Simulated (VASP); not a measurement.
VASP runs on MgTe (zinc blende) share one base input (PBE GGA, plane waves, VASP's PBE PAW potentials (set 64)) and change the settings named in each case.

**INCAR**
```
GGA=PE   # PBE
ALGO=Normal   # blocked Davidson
NELM=100
PREC=Accurate
EDIFF=1E-6
ENCUT=400   # plane-wave cut-off (eV)
LASPH=.True.
ISIF=2
LREAL=.False.   # projection in real space or not
SIGMA=0.05
LWAVE=.False.
SYSTEM=MgTe
LCHARG=.False.
LMAXMIX=4
ISMEAR=0   # Gaussian
```

POSCAR:
```
MgTe
1
    0.0000000000     3.2742000000     3.2742000000
    3.2742000000     0.0000000000     3.2742000000
    3.2742000000     3.2742000000     0.0000000000
Mg Te
1 1
Direct
  0.0000000000   0.0000000000   0.0000000000
  0.2500000000   0.2500000000   0.2500000000
```

KPOINTS:
```
kpoints
0
G
6 6 6
```

POTCAR, in this order: Mg Te (PBE.64 set). Program: vasp_std.

```json
[
 {"change": "base run", "E (eV/atom)": "-3.1999", "P (GPa)": "-0.61"},
 {"change": "ENCUT = 800, POTCAR Mg_sv Te (PBE.64 set)", "E (eV/atom)": "-3.2048", "P (GPa)": "-0.68"},
 {"change": "ENCUT = 520, POTCAR Mg Te_GW (PBE.64 set)", "E (eV/atom)": "-3.2016", "P (GPa)": "-0.62"},
 {"change": "ENCUT = 520, POTCAR Mg_pv Te (PBE.64 set)", "E (eV/atom)": "-3.1984", "P (GPa)": "-0.57"},
 {"change": "ENCUT = 520", "E (eV/atom)": "-3.2000", "P (GPa)": "-0.61"},
 {"change": "ENCUT = 800", "E (eV/atom)": "-3.2001", "P (GPa)": "-0.61"}
]
```
 Energies of different potentials or functionals have different zeros.

The compound is MgTe in the zinc blende structure, whereas wurtzite is the usual form. The cell was not relaxed at this level.
